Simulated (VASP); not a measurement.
# TiGe: single point with PBEsol

Crystal: TiGe.

```
Ti Ge
1.0
     0.00000    2.88081    2.88081
     2.88081    0.00000    2.88081
     2.88081    2.88081    0.00000
Ti Ge
1 1
Direct
  0.00000 0.00000 0.00000
  0.25000 0.25000 0.25000
```

The cell comes from a database or a generator and needn't be the stable form of this composition.

| Quantity | Value |
| --- | --- |
| Program | VASP 6.6.1 |
| Task | single point |
| Functional | PBEsol |
| Potentials or basis | VASP PAW PBE potentials, release 64 (Ti_sv, Ge_d) |
| Cutoff | 520 eV |
| k mesh | 10 × 10 × 10 |
| Occupations | gaussian, width 0.01 eV |
| Spin | no spin polarisation |
| Dipole correction | no |
| Further INCAR settings | ALGO = Normal; EDIFF = 1e-06; NBANDS = 20 |

| Property | Result |
| --- | --- |
| Pressure | 0.1 GPa |
| Band gap on the k mesh | 0.15 eV, direct |

Levels at points of the mesh, in eV from the valence-band top:
```
           k point  band 9  band 10  band 11  band 12  band 13  band 14  band 15  band 16  band 17  band 18
(0.00, 0.00, 0.00)  -22.92    -8.77    -1.01    -1.01    -1.01     1.08     1.08     5.00     6.42     6.42
(0.50, 0.00, 0.00)  -22.92    -7.42    -2.70    -0.74    -0.74     1.29     1.29     1.52     4.33     4.33
(0.50, 0.50, 0.00)  -22.92    -6.94    -2.76     0.00     0.00     0.15     1.47     1.77     2.10     2.10
```

Run time: 37 s on 1 thread of Intel(R) Xeon(R) Platinum 8488C (Sapphire Rapids), with other jobs on the host, peak memory 0.19 GiB.

Caveat: the PAW data sets were made with another functional, which shifts forces and pressure a little. A k mesh can miss the band edges.
